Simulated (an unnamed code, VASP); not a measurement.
**PbO2: VASP beside the unnamed code**

Aim: how closely do two programs agree when they are given the same cell, functional and k mesh? The cell is taken from a series of runs on this material, whose earlier steps may have relaxed, scaled, displaced or heated it; both programs get it as it stands.

Main program and level: unnamed code; plane waves, with VASP 6.6.1 beside it; PBEsol.

## (1) The structure

The cell holds 3 atoms: 1 Pb and 2 O. Cell: a = 3.224 Å, b = 3.224 Å, c = 28.700 Å, α = 90.0°, β = 90.0°, γ = 120.0°. It derives from PbO2. Vacuum lies along c.

As a file:

```cif
data_structure
_symmetry_space_group_name_H-M 'P 1'
_symmetry_Int_Tables_number 1
_cell_length_a 3.2240
_cell_length_b 3.2240
_cell_length_c 28.7000
_cell_angle_alpha 90.000
_cell_angle_beta 90.000
_cell_angle_gamma 120.000
_cell_volume 258.34
loop_
_atom_site_label
_atom_site_type_symbol
_atom_site_fract_x
_atom_site_fract_y
_atom_site_fract_z
_atom_site_occupancy
Pb1 Pb 0.33333 0.66667 0.34843 1
O2 O 0.66667 0.33333 0.39297 1
O3 O 0.66667 0.33333 0.30389 1
```

## (2) the unnamed code: zone-centre phonons, PBEsol

The unnamed code runs on its PAW soft_1 files.

Second derivatives magnify differences that forces hide, and they need a tight electronic threshold.

The input, input.yaml:

```yaml
crystal:
  lattice:
    - [3.2239736682, 0.0, 0.0]
    - [-1.6119868341, 2.7920430978, 0.0]
    - [0.0, 0.0, 28.7]
  atoms:
    - { symbol: Pb, position: [0.3333333333, 0.6666666667, 0.3484320557] }
    - { symbol: O, position: [0.6666666667, 0.3333333333, 0.3929693398] }
    - { symbol: O, position: [0.6666666667, 0.3333333333, 0.3038947717] }
  periodic: [true, true, false]
kpoints:
  mp_grid: { grid: [18, 18, 1] }
hamiltonian:
  xc: pbesol
  pseudopotentials: { kind: paw, paw: { folder: soft_1 }, xc_functional: pbe }
scf:
  occupations: { method: methfessel_paxton, width: 0.2 }
output:
  eigenvalues: true
phonons:
  method: dfpt
```

Launch:

```bash
$ dft run input.yaml --threads 4 --pin off --max-ram 16384MiB --backend cpu --events-out ev --progress --plain --runs-dir out
```

Numbers of over 12 decimals in the logs are rounded to 6 here.

Output:

```text
Warning: crystal.symmetry: narrowed to the stabiliser of the run's FFT grids — unitary ops 12 → 6. A phonons.method: dfpt run fills in the rows of the dynamical matrix that it does not solve by its symmetry operations, which is exact only for operations that map its FFT grids onto themselves: filled in by any other, the frequencies could depend on the order in which like atoms are typed, or, by more than the grids' own error, on where the crystal sits among the grids' points. Excluded: 6 operations. The run can therefore solve more perturbations, solve them on more k-points, or both, and cost more. [rest of the remark cut]
Engine: dft, aarch64-unknown-linux-gnu
Pseudopotentials: kind: paw
Pseudopotential: Pb, paw, valence charge 14, recommended cutoff 420 eV (normal), soft_1/Pb.paw
Pseudopotential: O, paw, valence charge 6, recommended cutoff 420 eV (normal), soft_1/O.paw
Functional definition: PBEsol
  exchange = pbesol_x
  correlation = pbesol_c
Crystal: 3 atoms, lattice volume = 258.342 Å³
Basis set: ecut = 420 eV, 5159 PW (Γ), exchange–correlation on 48×48×384 points (8 copies of the dense FFT grid, shifted against one another)
Bands: 17, of which v1, the nominal top of the filled ones, is band 13 counted from 1 (12 counted from 0)
Symmetry: 12 space group operations
k-points: 91 of 324 (irreducible under 2 space group operations, time reversal used)
Non-local potential: Pb, projectors of the file, l = 0: 2, l = 1: 2, l = 2: 2, l = 3: 1
Non-local potential: O, projectors of the file, l = 0: 2, l = 1: 2, l = 2: 1
PAW form: soft (Blöchl's): semilocal exchange-correlation on the pseudo side does not see the compensation charge
PAW frozen core: Pb, regenerated for the run's functional, and the local potential with it (the file was generated under x = pbe(κ = 0.804, μ = 0.219515), c = pbe(β = 0.066725))
PAW frozen core: O, regenerated for the run's functional, and the local potential with it (the file was generated under x = pbe(κ = 0.804, μ = 0.219515), c = pbe(β = 0.066725))
PAW one-centre angular grid: Pb, 590 points (default); XC on 64 Gauss nodes
PAW one-centre angular grid: O, 110 points (default); XC on 64 Gauss nodes
Initial density: superposition of atomic densities (neutral atoms: chi_scale 0, normalization atom)
Initial wavefunctions: pseudopotential atomic-orbital guess
Functional: x = pbesol(κ = 0.804, μ = 0.123457), c = pbesol(β = 0.046)
SCF iter   1: F=—  HF=-12877.208863 eV  |F-HF|=—  |Δ(HF+E_count)|=         —  Δρ=5.23e-2  dr2=8.88e0  ethr=3.10e-3  ⟨swp⟩=11.4  Hψ=14396  notcnv=0
preconditioner: auto → none  [insulator: Δε(μ)=1.223 eV  Ē_g=16.044 eV  σ=0.200 eV  W_gap=1.00  n_scr=16 (ndim 8)  ℏωp=11.8 eV  f_vac=0.796  D(μ)=-0.00/eV (n_scr^D=0)  ε∞_Penn≈1.5]
SCF iter   2: F=—  HF=-12876.200621 eV  |F-HF|=—  |Δ(HF+E_count)|=    1.01e0  S|Δr|=    0.00e0  Δρ=4.79e-2  dr2=5.12e0  ethr=3.10e-3  ⟨swp⟩=6.8  Hψ=6717  notcnv=0  defer=6
preconditioner: auto → LDOS  [metal: Δε(μ)=0.116 eV  Ē_g=16.393 eV  σ=0.200 eV  W_gap=0.47  n_scr=16 (ndim 8)  ℏωp=11.8 eV  f_vac=0.804  D(μ)=2.34/eV (n_scr^D=10)  β→1.0]
SCF iter   3: F=—  HF=-12874.911388 eV  |F-HF|=—  |Δ(HF+E_count)|=    1.29e0  S|Δr|=    0.00e0  Δρ=5.03e-3  dr2=4.81e-2  ethr=3.10e-3  ⟨swp⟩=5.0  Hψ=5583  notcnv=0
SCF iter   4: F=—  HF=-12874.901911 eV  |F-HF|=—  |Δ(HF+E_count)|=   9.48e-3  S|Δr|=    0.00e0  Δρ=6.53e-4  dr2=1.31e-3  ethr=1.85e-4  ⟨swp⟩=3.1  Hψ=4076  notcnv=0
SCF iter   5: F=—  HF=-12874.902075 eV  |F-HF|=—  |Δ(HF+E_count)|=   1.63e-4  S|Δr|=    0.00e0  Δρ=1.72e-4  dr2=6.30e-5  ethr=5.05e-6  ⟨swp⟩=3.7  Hψ=3828  notcnv=0
SCF iter   6: F=—  HF=-12874.902195 eV  |F-HF|=—  |Δ(HF+E_count)|=   1.20e-4  S|Δr|=    0.00e0  Δρ=3.88e-5  dr2=3.02e-6  ethr=2.42e-7  ⟨swp⟩=3.5  Hψ=3487  notcnv=0
SCF iter   7: F=—  HF=-12874.902197 eV  |F-HF|=—  |Δ(HF+E_count)|=   1.48e-6  S|Δr|=    0.00e0  Δρ=1.55e-5  dr2=4.29e-7  ethr=1.16e-8  ⟨swp⟩=3.5  Hψ=4088  notcnv=0
SCF iter   8: F=—  HF=-12874.902200 eV  |F-HF|=—  |Δ(HF+E_count)|=   3.81e-6  S|Δr|=    0.00e0  Δρ=4.39e-6  dr2=4.00e-8  ethr=1.65e-9  ⟨swp⟩=2.9  Hψ=3343  notcnv=0
SCF iter   9: F=—  HF=-12874.902201 eV  |F-HF|=—  |Δ(HF+E_count)|=   2.29e-7  S|Δr|=    0.00e0  Δρ=5.17e-7  dr2=4.19e-10  ethr=1.54e-10  ⟨swp⟩=3.8  Hψ=3824  notcnv=0
SCF iter  10: F=-12874.902201 eV  HF=-12874.902201 eV  |F-HF|=1.64e-10  |Δ(HF+E_count)|=   1.69e-8  S|Δr|=    0.00e0  Δρ=6.42e-8  dr2=7.36e-12  ethr=1.00e-12  ⟨swp⟩=17.5  Hψ=18917  notcnv=0
SCF 1 converged in 10 iterations: F = -12874.902201 eV  dr2 = 7.36e-12
  greatest PAW one-centre occupation: 0.985 electrons in one spin orbital (limit 2), on the Pb atom at site 0 (counted from 0), in its partial waves of l = 2
DFPT response loops at Γ: preconditioner auto → none (partly filled bands, converged f_vac=0.808); β = 0.50; Broyden in place of MSR1
SCF converged after 10 iterations
Stability not checked: this state was not tested for a lower state beside it, because cold or Methfessel-Paxton smearing, or corrected tetrahedra, fill the levels in a way that the test cannot read (fill_not_monotonic; see scf.lower_state_search)
Free energy (F): -12874.902201 eV
Harris-Foulkes:  -12874.902201 eV  (|F-HF|=1.64e-10)
Internal energy: -12874.910547 eV  (E = F + TS)
E sigma→0 (E₀):  -12874.904287 eV
Entropy (-TS):   0.008346 eV (2.782 meV/atom)
Fermi energy:    -8.295045 eV
Step filling:    the computed levels leave a gap of 0.0713 eV = 0.4 smearing widths at the electron count; against every level under it full and every level over it empty, smearing changes F+E_penalty+E_count by +5.976 meV and its σ→0 estimate by +3.890 meV
--- Per-component energies (eV) ---
  E_band       = -471.777649
  E_kinetic    = 627.047453
  E_local      = -42517.577449  (includes V_loc(G=0)·N_el)
  E_nonlocal   = 418.499644
  E_hartree    = 20841.973214
  E_xc         = -339.844286
  E_vxc        = -312.742066  (∫ρ·V_xc dr)
  E_paw        = -10565.627461  (= ΣΔE_a)
  E_vpaw       = -370.953021  (= ΣTr[D̂ρ^β])
  E_aug_tail   = 0.001444  (compensation charges beyond the density's cutoff)
  E_ewald      = 18660.484148
  E_core_change = 0.132746  (= ΣΔE_core)
  E_smearing   = 0.008346  (= −TS)
  E_closure    = -0.000000  (closes the sum)
  Σ components = -12874.902201   (vs F -12874.902201, Δ=0.00e0)
--- Band table (eV; the first three rows and the last of 91) ---
  k-point 0: bands = [... 9 lower, -9.4636, -9.1131, -9.1131, -9.0456, -8.3296, -3.0833, -0.2940, -0.0628]
  k-point 1: bands = [... 9 lower, -9.5035, -9.2300, -9.1115, -9.0172, -8.1460, -2.9384, -0.2433, -0.0043]
  k-point 2: bands = [... 9 lower, -9.6180, -9.5159, -9.1073, -8.9647, -7.7673, -2.5419, -0.1054, 0.1708]
  k-point 90: bands = [... 9 lower, -11.2388, -11.0316, -9.4605, -8.4593, -5.7810, -3.2838, 0.6767, 0.9006]
--- Phonons (Γ-DFPT): 6 representative perturbations + reference, on 91 of 324 k-points (Σ response iterations 33) ---
  ASR residual: 5.275e-5 → 0.000e0 eV/Å²; symmetrization residual: 3.530e-5 eV/Å²
  The last average, over the group as it would stand without the narrowing to the FFT grids, took up to 1.392e-6 eV/Å² of the zone centre's force constants
  ASR residual per site (eV/Å²): 5.27e-5 4.70e-5 4.95e-5
  Γ frequencies (cm⁻¹): -68.17 -68.17 0.00 0.00 0.00 286.40 286.40 432.38 544.42
  non-analytic LO–TO correction: not included (Born effective charges unavailable; polar crystals: no LO–TO splitting at Γ)
```

It took 90 s on 4 threads of Arm Neoverse V2, shared host; peak memory 1.5 GiB.

(Continued in part 2 of 2.)

[Lines on the potential files, build, host, timing and source positions are cut from VASP's logs without a mark.]

[Logs are printed without paths, hosts, clocks, repeated set-up lines and the standing remarks that a program may print on its own settings, such as how far it seeks lower states.]

[Hosts, paths, dates, database ids (printed as entryN), source tags and the programs' standing remarks are cut or masked in the printed files.]

[VASP runs that did not converge can be left out without a line of their own.]
